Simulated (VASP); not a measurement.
OSZICAR of a VASP run on Ga36CN35:

**OSZICAR**
```
       N       E                     dE             d eps       ncg     rms          rms(c)
DAV:   1     0.196240177532E+04    0.19624E+04   -0.12845E+05   736   0.122E+03
DAV:   2    -0.271391139409E+03   -0.22338E+04   -0.21310E+04   904   0.289E+02
DAV:   3    -0.496120750284E+03   -0.22473E+03   -0.22072E+03   856   0.970E+01
DAV:   4    -0.503528149561E+03   -0.74074E+01   -0.73500E+01   912   0.180E+01
DAV:   5    -0.503774689962E+03   -0.24654E+00   -0.24625E+00   896   0.295E+00    0.526E+01
RMM:   6    -0.434952313972E+03    0.68822E+02   -0.30360E+02   720   0.294E+01    0.224E+01
RMM:   7    -0.436505361105E+03   -0.15530E+01   -0.60194E+01   720   0.137E+01    0.133E+01
RMM:   8    -0.436655514780E+03   -0.15015E+00   -0.10180E+01   740   0.548E+00    0.981E+00
RMM:   9    -0.435738502516E+03    0.91701E+00   -0.45044E+00   720   0.427E+00    0.239E+00
RMM:  10    -0.435658559929E+03    0.79943E-01   -0.38601E-01   722   0.161E+00    0.139E+00
RMM:  11    -0.435630345154E+03    0.28215E-01   -0.20639E-01   733   0.770E-01    0.789E-01
RMM:  12    -0.435643859514E+03   -0.13514E-01   -0.10165E-01   765   0.539E-01    0.566E-01
RMM:  13    -0.435655298476E+03   -0.11439E-01   -0.68657E-02   727   0.501E-01    0.452E-01
RMM:  14    -0.435656388447E+03   -0.10900E-02   -0.14174E-02   751   0.244E-01    0.300E-01
RMM:  15    -0.435657595293E+03   -0.12068E-02   -0.13981E-02   726   0.231E-01    0.144E-01
RMM:  16    -0.435658496252E+03   -0.90096E-03   -0.60816E-03   778   0.137E-01    0.929E-02
RMM:  17    -0.435658824311E+03   -0.32806E-03   -0.11484E-03   747   0.690E-02    0.615E-02
RMM:  18    -0.435659090634E+03   -0.26632E-03   -0.10822E-03   738   0.602E-02    0.583E-02
RMM:  19    -0.435659197820E+03   -0.10719E-03   -0.70960E-04   780   0.483E-02    0.357E-02
RMM:  20    -0.435659259790E+03   -0.61969E-04   -0.36887E-04   771   0.350E-02    0.214E-02
RMM:  21    -0.435659295083E+03   -0.35294E-04   -0.21742E-04   782   0.266E-02    0.119E-02
RMM:  22    -0.435659313382E+03   -0.18298E-04   -0.13532E-04   723   0.218E-02    0.725E-03
RMM:  23    -0.435659319231E+03   -0.58494E-05   -0.29007E-05   478   0.104E-02
   1 F= -.43565932E+03 E0= -.43564507E+03  d E =-.435659E+03  mag=     1.0000
       N       E                     dE             d eps       ncg     rms          rms(c)
DAV:   1    -0.435792445427E+03   -0.13313E+00   -0.81778E+01   768   0.225E+01    0.215E+00
RMM:   2    -0.435930793176E+03   -0.13835E+00   -0.16771E+00   720   0.276E+00    0.961E-01
RMM:   3    -0.435943641699E+03   -0.12849E-01   -0.26875E-01   781   0.101E+00    0.720E-01
RMM:   4    -0.435939661752E+03    0.39799E-02   -0.40663E-02   773   0.403E-01    0.493E-01
RMM:   5    -0.435936378157E+03    0.32836E-02   -0.16474E-02   720   0.265E-01    0.163E-01
RMM:   6    -0.435936768393E+03   -0.39024E-03   -0.44498E-03   769   0.134E-01    0.804E-02
RMM:   7    -0.435936818980E+03   -0.50587E-04   -0.90969E-04   792   0.567E-02    0.469E-02
RMM:   8    -0.435936829749E+03   -0.10769E-04   -0.19606E-04   757   0.266E-02    0.242E-02
RMM:   9    -0.435936834569E+03   -0.48202E-05   -0.43607E-05   540   0.130E-02
   2 F= -.43593683E+03 E0= -.43592004E+03  d E =-.277515E+00  mag=     1.0000
       N       E                     dE             d eps       ncg     rms          rms(c)
DAV:   1    -0.435941212272E+03   -0.43825E-02   -0.15452E+00   808   0.311E+00    0.267E-01
RMM:   2    -0.435943637301E+03   -0.24250E-02   -0.29146E-02   720   0.362E-01    0.125E-01
RMM:   3    -0.435943827597E+03   -0.19030E-03   -0.45002E-03   768   0.130E-01    0.805E-02
RMM:   4    -0.435943751937E+03    0.75660E-04   -0.69002E-04   743   0.544E-02    0.499E-02
RMM:   5    -0.435943725599E+03    0.26338E-04   -0.27186E-04   722   0.335E-02    0.149E-02
RMM:   6    -0.435943732106E+03   -0.65065E-05   -0.73174E-05   631   0.160E-02
   3 F= -.43594373E+03 E0= -.43592772E+03  d E =-.284413E+00  mag=     1.0000
       N       E                     dE             d eps       ncg     rms          rms(c)
DAV:   1    -0.435971483577E+03   -0.27758E-01   -0.59286E+00   768   0.615E+00    0.648E-01
RMM:   2    -0.435979621609E+03   -0.81380E-02   -0.11283E-01   720   0.730E-01    0.365E-01
RMM:   3    -0.435979724142E+03   -0.10253E-03   -0.18745E-02   774   0.272E-01    0.228E-01
RMM:   4    -0.435978907978E+03    0.81616E-03   -0.29761E-03   720   0.118E-01    0.105E-01
RMM:   5    -0.435978771206E+03    0.13677E-03   -0.14129E-03   722   0.756E-02    0.353E-02
RMM:   6    -0.435978803688E+03   -0.32482E-04   -0.34389E-04   828   0.342E-02    0.222E-02
RMM:   7    -0.435978806603E+03   -0.29149E-05   -0.41342E-05   548   0.136E-02
   4 F= -.43597881E+03 E0= -.43596040E+03  d E =-.350745E-01  mag=     1.0000
       N       E                     dE             d eps       ncg     rms          rms(c)
DAV:   1    -0.435979335141E+03   -0.53145E-03   -0.16987E-01   864   0.104E+00    0.109E-01
RMM:   2    -0.435979577579E+03   -0.24244E-03   -0.32828E-03   720   0.124E-01    0.637E-02
RMM:   3    -0.435979580644E+03   -0.30643E-05   -0.55851E-04   780   0.467E-02    0.390E-02
RMM:   4    -0.435979556959E+03    0.23685E-04   -0.91173E-05   712   0.204E-02    0.181E-02
RMM:   5    -0.435979553336E+03    0.36230E-05   -0.40900E-05   575   0.129E-02
   5 F= -.43597955E+03 E0= -.43596081E+03  d E =-.358212E-01  mag=     1.0000
       N       E                     dE             d eps       ncg     rms          rms(c)
DAV:   1    -0.435991638599E+03   -0.12082E-01   -0.17400E+00   736   0.332E+00    0.368E-01
RMM:   2    -0.435993824272E+03   -0.21857E-02   -0.33858E-02   721   0.398E-01    0.228E-01
RMM:   3    -0.435993624093E+03    0.20018E-03   -0.54108E-03   777   0.151E-01    0.112E-01
RMM:   4    -0.435993461217E+03    0.16288E-03   -0.82573E-04   729   0.618E-02    0.596E-02
RMM:   5    -0.435993422599E+03    0.38618E-04   -0.41139E-04   724   0.410E-02    0.203E-02
RMM:   6    -0.435993432061E+03   -0.94623E-05   -0.88886E-05   681   0.183E-02
   6 F= -.43599343E+03 E0= -.43597459E+03  d E =-.138787E-01  mag=     1.0000
       N       E                     dE             d eps       ncg     rms          rms(c)
DAV:   1    -0.435994252487E+03   -0.82989E-03   -0.21844E-01   800   0.118E+00    0.132E-01
RMM:   2    -0.435994546236E+03   -0.29375E-03   -0.43709E-03   722   0.142E-01    0.811E-02
RMM:   3    -0.435994524585E+03    0.21650E-04   -0.71517E-04   787   0.545E-02    0.411E-02
RMM:   4    -0.435994504939E+03    0.19647E-04   -0.10615E-04   721   0.222E-02    0.218E-02
RMM:   5    -0.435994500501E+03    0.44375E-05   -0.50922E-05   617   0.146E-02
   7 F= -.43599450E+03 E0= -.43597559E+03  d E =-.149472E-01  mag=     1.0000
       N       E                     dE             d eps       ncg     rms          rms(c)
DAV:   1    -0.435997228008E+03   -0.27231E-02   -0.10010E+00   728   0.256E+00    0.203E-01
RMM:   2    -0.435998584046E+03   -0.13560E-02   -0.17431E-02   720   0.287E-01    0.110E-01
RMM:   3    -0.435998732295E+03   -0.14825E-03   -0.29760E-03   801   0.109E-01    0.744E-02
RMM:   4    -0.435998647251E+03    0.85043E-04   -0.34045E-04   732   0.413E-02    0.444E-02
RMM:   5    -0.435998608678E+03    0.38574E-04   -0.25900E-04   720   0.331E-02    0.111E-02
RMM:   6    -0.435998610982E+03   -0.23041E-05   -0.35606E-05   527   0.134E-02
   8 F= -.43599861E+03 E0= -.43598005E+03  d E =-.411048E-02  mag=     1.0000
       N       E                     dE             d eps       ncg     rms          rms(c)
DAV:   1    -0.435998639434E+03   -0.30756E-04   -0.56825E-02   832   0.610E-01    0.497E-02
RMM:   2    -0.435998721862E+03   -0.82428E-04   -0.10283E-03   720   0.698E-02    0.271E-02
RMM:   3    -0.435998731739E+03   -0.98773E-05   -0.18027E-04   746   0.266E-02    0.185E-02
RMM:   4    -0.435998727176E+03    0.45629E-05   -0.20249E-05   454   0.101E-02
   9 F= -.43599873E+03 E0= -.43598027E+03  d E =-.422667E-02  mag=     1.0000
       N       E                     dE             d eps       ncg     rms          rms(c)
DAV:   1    -0.435999582538E+03   -0.85080E-03   -0.48170E-01   720   0.179E+00    0.120E-01
RMM:   2    -0.436000222775E+03   -0.64024E-03   -0.77992E-03   720   0.193E-01    0.510E-02
RMM:   3    -0.436000306664E+03   -0.83889E-04   -0.13539E-03   793   0.740E-02    0.382E-02
RMM:   4    -0.436000284577E+03    0.22087E-04   -0.16913E-04   743   0.291E-02    0.225E-02
RMM:   5    -0.436000278141E+03    0.64357E-05   -0.63261E-05   676   0.174E-02
  10 F= -.43600028E+03 E0= -.43598182E+03  d E =-.155097E-02  mag=     1.0000
       N       E                     dE             d eps       ncg     rms          rms(c)
DAV:   1    -0.436000289943E+03   -0.53660E-05   -0.18647E-02   864   0.351E-01    0.252E-02
RMM:   2    -0.436000318053E+03   -0.28110E-04   -0.32548E-04   718   0.397E-02    0.111E-02
RMM:   3    -0.436000322691E+03   -0.46373E-05   -0.60003E-05   593   0.156E-02    0.846E-03
RMM:   4    -0.436000322276E+03    0.41428E-06   -0.79503E-06   427   0.627E-03
  11 F= -.43600032E+03 E0= -.43598186E+03  d E =-.159510E-02  mag=     1.0000
       N       E                     dE             d eps       ncg     rms          rms(c)
DAV:   1    -0.436000798588E+03   -0.47590E-03   -0.19613E-01   728   0.114E+00    0.841E-02
RMM:   2    -0.436001069562E+03   -0.27097E-03   -0.32997E-03   720   0.128E-01    0.383E-02
RMM:   3    -0.436001107865E+03   -0.38304E-04   -0.58751E-04   803   0.487E-02    0.273E-02
RMM:   4    -0.436001098774E+03    0.90906E-05   -0.65930E-05   657   0.184E-02
  12 F= -.43600110E+03 E0= -.43598244E+03  d E =-.776498E-03  mag=     1.0000
```

Question: Which electronic solver shows in the log?

Answer: It is blocked Davidson (ALGO = Normal, or the opening steps of other solvers) and then RMM-DIIS (ALGO = Fast or VeryFast). The INCAR had ALGO = Fast.

Question: How was spin treated?

Answer: Collinear spin (ISPIN = 2): the summary line carries one mag value, 1.00 μB in the cell.

Question: Can the final energy be trusted as converged?

Answer: The calculation finished and met its thresholds. It stopped with EDIFF = 1E-5, NELM = 100, NSW = 60 and EDIFFG = -0.03 after 12 ionic steps (PBE GGA, plane waves, VASP's PBE PAW potentials (set 64)).  The cell is charged, with a uniform compensating background. The supercell is sampled at Γ alone, which is coarse: total energies, pressure and levels can be off, energies of defects by several tenths of an eV.

The cell is a supercell with a defect, built from GaN (wurtzite): C_N, charge +2. The total moment is imposed (NUPDOWN), so this need not be the lowest spin state.
